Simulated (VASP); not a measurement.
Calculation: PBE GGA with D4 dispersion, VASP's PBE PAW potentials (set 64) (plane waves; VASP).

VASP ran on this input.

KPOINTS:
```
Automatic mesh
0
Gamma
7 7 5
0 0 0
```

**POSCAR**
```
Se
1.0
  2.0295047552  -3.5152053389   0.0000000000
  2.0295047552   3.5152053389   0.0000000000
  0.0000000000   0.0000000000   5.1346866259
Se
3
Cartesian
  0.5034402446   0.8719840794   3.4231261288
  3.0521290212  -0.0000000000   0.0000000000
  0.5034402446  -0.8719840794   1.7115604971
```

INCAR:
```
# general
SYSTEM   =  Se
PREC     =  Accurate
ENCUT    =  520   # plane-wave cut-off (eV)
LREAL    =  .FALSE.   # projection in real space or not
LASPH    =  .TRUE.

# electronic loop
EDIFF    =  1E-7
NELM     =  100
ALGO     =  Normal   # blocked Davidson
LMAXMIX  =  4

# smearing
ISMEAR   =  -5   # tetrahedra, Bloechl

# functional
GGA      =  PE   # PBE
IVDW     =  13   # D4

# ions
ISIF     =  2   # forces and stress, cell fixed

# output
LWAVE    =  .FALSE.
LCHARG   =  .TRUE.
LORBIT   =  11
NEDOS    =  601

# other
LEFG     =  .TRUE.
```

POTCAR, in this order: Se (PBE.64 set). Program: vasp_std.

The run wrote:

### OUTCAR
```
 ion  position               nearest neighbor table
   1  0.000  0.248  0.667-   2 2.44   3 2.44
   2  0.752  0.752  0.000-   1 2.44   3 2.44
   3  0.248  0.000  0.333-   2 2.44   1 2.44
  LATTYP: Found a hexagonal cell.
 ALAT       =     4.0590095006
 C/A-ratio  =     1.2650097580
 Subroutine PRICEL returns:
 Original cell was already a primitive cell.
 Subroutine GETGRP returns: Found  6 space group operations
The static configuration has the point symmetry C_2 .
 The point group associated with its full space group is D_3 .
The dynamic configuration has the point symmetry C_2 .
 Subroutine INISYM returns: Found  6 space group operations
 Subroutine IBZKPT returns following result:
 Found     32 irreducible k-points:

 Following reciprocal coordinates:
            Coordinates               Weight
  0.000000  0.000000  0.000000      1.000000
  0.142857 -0.000000  0.000000      6.000000
  0.285714  0.000000  0.000000      6.000000
  0.428571 -0.000000  0.000000      6.000000
  0.142857  0.142857  0.000000      6.000000
  0.285714  0.142857  0.000000     12.000000
  0.428571  0.142857  0.000000      6.000000
  0.285714  0.285714  0.000000      6.000000
  0.000000  0.000000  0.200000      2.000000
  0.142857 -0.000000  0.200000      6.000000
 -0.000000  0.142857  0.200000      6.000000
  0.285714  0.000000  0.200000      6.000000
  0.000000  0.285714  0.200000      6.000000
  0.428571 -0.000000  0.200000      6.000000
 -0.000000  0.428571  0.200000      6.000000
  0.142857  0.142857  0.200000     12.000000
  0.285714  0.142857  0.200000     12.000000
 -0.142857  0.428571  0.200000     12.000000
  0.428571  0.142857  0.200000     12.000000
  0.285714  0.285714  0.200000     12.000000
  0.000000  0.000000  0.400000      2.000000
  0.142857 -0.000000  0.400000      6.000000
 -0.000000  0.142857  0.400000      6.000000
  0.285714  0.000000  0.400000      6.000000
  0.000000  0.285714  0.400000      6.000000
  0.428571 -0.000000  0.400000      6.000000
 -0.000000  0.428571  0.400000      6.000000
  0.142857  0.142857  0.400000     12.000000
  0.285714  0.142857  0.400000     12.000000
 -0.142857  0.428571  0.400000     12.000000
  0.428571  0.142857  0.400000     12.000000
  0.285714  0.285714  0.400000     12.000000
   k-points           NKPTS =     32   k-points in BZ     NKDIM =     32   number of bands    NBANDS=     13
   number of dos      NEDOS =    601   number of ions     NIONS =      3
   total plane-waves  NPLWV =  36000
   dimension x,y,z NGX =    30 NGY =   30 NGZ =   40
   dimension x,y,z NGXF=    60 NGYF=   60 NGZF=   80
   ions per type =               3
   PREC   = accura    normal or accurate (medium, high low for compatibility)
   ISTART =      0    job   : 0-new  1-cont  2-samecut
   ICHARG =      2    charge: 1-file 2-atom 10-const
   ISPIN  =      1    spin polarized calculation?
   LNONCOLLINEAR =      F non collinear calculations
   LSORBIT =      F    spin-orbit coupling
   INIWAV =      1    electr: 0-lowe 1-rand  2-diag
   ENCUT  =  520.0 eV  38.22 Ry    6.18 a.u.   7.55  7.55  9.55*2*pi/ulx,y,z
   NELM   =    100;   NELMIN=  2; NELMDL= -5     # of ELM steps
   EDIFF  = 0.1E-06   stopping-criterion for ELM
   LREAL  =      F    real-space projection
   NLSPLINE    = F    spline interpolate recip. space projectors
   LMAXMIX     =    4 max onsite mixed and CHGCAR
   VOSKOWN=      0    Vosko Wilk Nusair interpolation
   EDIFFG = 0.1E-05   stopping-criterion for IOM
   NSW    =      0    number of steps for IOM
   NBLOCK =      1;   KBLOCK =      1    inner block; outer block
   IBRION =     -1    ionic relax: 0-MD 1-quasi-New 2-CG
...
```

### OSZICAR
```
       N       E                     dE             d eps       ncg     rms          rms(c)
DAV:   1     0.873970046389E+02    0.87397E+02   -0.74480E+03   832   0.116E+03
DAV:   2    -0.440593227465E+01   -0.91803E+02   -0.87909E+02  1106   0.179E+02
DAV:   3    -0.104167650224E+02   -0.60108E+01   -0.59696E+01   992   0.529E+01
DAV:   4    -0.104742005375E+02   -0.57436E-01   -0.57377E-01   972   0.601E+00
DAV:   5    -0.104746236780E+02   -0.42314E-03   -0.42312E-03  1002   0.515E-01    0.692E+00
DAV:   6    -0.104323946245E+02    0.42229E-01   -0.33222E-02   887   0.136E+00    0.427E+00
DAV:   7    -0.104205904515E+02    0.11804E-01   -0.63218E-02   892   0.188E+00    0.181E-01
DAV:   8    -0.104198491692E+02    0.74128E-03   -0.99314E-03   852   0.711E-01    0.106E-01
DAV:   9    -0.104199358412E+02   -0.86672E-04   -0.27190E-04  1027   0.132E-01    0.321E-02
DAV:  10    -0.104199564669E+02   -0.20626E-04   -0.45659E-05   897   0.541E-02    0.845E-03
DAV:  11    -0.104199584256E+02   -0.19587E-05   -0.10633E-05   937   0.225E-02    0.378E-03
DAV:  12    -0.104199579511E+02    0.47452E-06   -0.25595E-06   897   0.115E-02    0.248E-03
DAV:  13    -0.104199578270E+02    0.12408E-06   -0.37503E-07   962   0.393E-03    0.373E-04
DAV:  14    -0.104199578019E+02    0.25165E-07   -0.26567E-08   456   0.121E-03
   1 F= -.11602012E+02 E0= -.11602012E+02  d E =0.000000E+00
```

**OUTCAR**
```
------------------------ aborting loop because EDIFF is reached ----------------------------------------
  Edisp (eV):   -1.18205
  FORCE on cell =-STRESS in cart. coord.  units (eV):
  Direction    XX          YY          ZZ          XY          YZ          ZX
  --------------------------------------------------------------------------------------
  Total       0.00282     0.00282     0.00219     0.00000     0.00000     0.00000
  in kB       0.06176     0.06176     0.04783     0.00000     0.00000     0.00000
  external pressure =        0.06 kB  Pullay stress =        0.00 kB
  volume of cell :       73.26
      direct lattice vectors                 reciprocal lattice vectors
     2.029504755 -3.515205339  0.000000000     0.246365523 -0.142239201  0.000000000
     2.029504755  3.515205339  0.000000000     0.246365523  0.142239201  0.000000000
     0.000000000  0.000000000  5.134686626     0.000000000  0.000000000  0.194753852
 POSITION                                       TOTAL-FORCE (eV/Angst)
 -----------------------------------------------------------------------------------
      0.50344      0.87198      3.42313         0.002658      0.004603     -0.000000
      3.05213      0.00000      0.00000        -0.005315      0.000000      0.000000
      0.50344     -0.87198      1.71156         0.002658     -0.004603      0.000000
 -----------------------------------------------------------------------------------
    total drift:                               -0.000229     -0.000432      0.000011
  FREE ENERGIE OF THE ION-ELECTRON SYSTEM (eV)
  ---------------------------------------------------
  free  energy   TOTEN  =       -11.6020124598 eV

  energy  without entropy=      -11.6020124598  energy(sigma->0) =      -11.60201246

 total charge

# of ion       s       p       d       tot
------------------------------------------
    1        1.523   2.142   0.055   3.720
    2        1.523   2.142   0.055   3.720
    3        1.523   2.142   0.055   3.720
--------------------------------------------------
tot          4.570   6.425   0.166  11.161

 Electric field gradients after diagonalization (V/A^2)
 (convention: |V_zz| > |V_xx| > |V_yy|)
----------------------------------------------------------------------
 ion       V_xx      V_yy      V_zz     asymmetry (V_yy - V_xx)/ V_zz
----------------------------------------------------------------------
   1     299.701   151.990  -451.691       0.327
   2     299.701   151.990  -451.691       0.327
   3     299.701   151.990  -451.691       0.327
```
(Selected blocks of OUTCAR.)

OUTCAR:
```
 val. band max:        3.5935024927   @ k =   0.2857   0.2857   0.4000

 cond. band min:       4.6448619609   @ k =   0.0000   0.0000   0.4000


 Fermi energy:         3.6042410904

 k-point     1 :       0.0000    0.0000    0.0000
  band No.  band energies     occupation
      1     -12.2476      2.00000
      2      -8.2080      2.00000
      3      -8.2080      2.00000
      4       0.0846      2.00000
      5       0.2867      2.00000
      6       0.2868      2.00000
      7       1.8517      2.00000
      8       1.8517      2.00000
      9       3.1799      2.00000
     10       5.1731      0.00000
     11       5.1731      0.00000
     12       5.7766      0.00000
     13      10.1227      0.00000

 k-point     2 :       0.1429   -0.0000    0.0000
  band No.  band energies     occupation
      1     -12.1134      2.00000
      2      -8.2738      2.00000
      3      -8.1765      2.00000
      4      -0.7708      2.00000
      5      -0.1997      2.00000
      6       0.2351      2.00000
      7       2.0516      2.00000
      8       2.4604      2.00000
      9       3.0737      2.00000
     10       5.0029      0.00000
     11       5.1567      0.00000
     12       5.8043      0.00000
     13       9.8371      0.00000

 k-point     3 :       0.2857    0.0000    0.0000
  band No.  band energies     occupation
      1     -11.7589      2.00000
      2      -8.5172      2.00000
      3      -8.1009      2.00000
      4      -1.5654      2.00000
      5      -0.8152      2.00000
      6      -0.1035      2.00000
      7       1.6569      2.00000
      8       2.3512      2.00000
      9       2.8369      2.00000
     10       5.1687      0.00000
     11       5.3780      0.00000
     12       6.5573      0.00000
     13       8.8829      0.00000

 k-point     4 :       0.4286   -0.0000    0.0000
  band No.  band energies     occupation
      1     -11.3842      2.00000
      2      -8.8506      2.00000
      3      -8.0355      2.00000
...
```

The compound is Se in the trig structure. It was relaxed first, which changed the volume by -11 %. The band edges printed above are the extremes on the 7×7×5 mesh only, which misses the true ones, so the gap between them is too wide; a band path or a denser mesh is needed for the gap of this level.
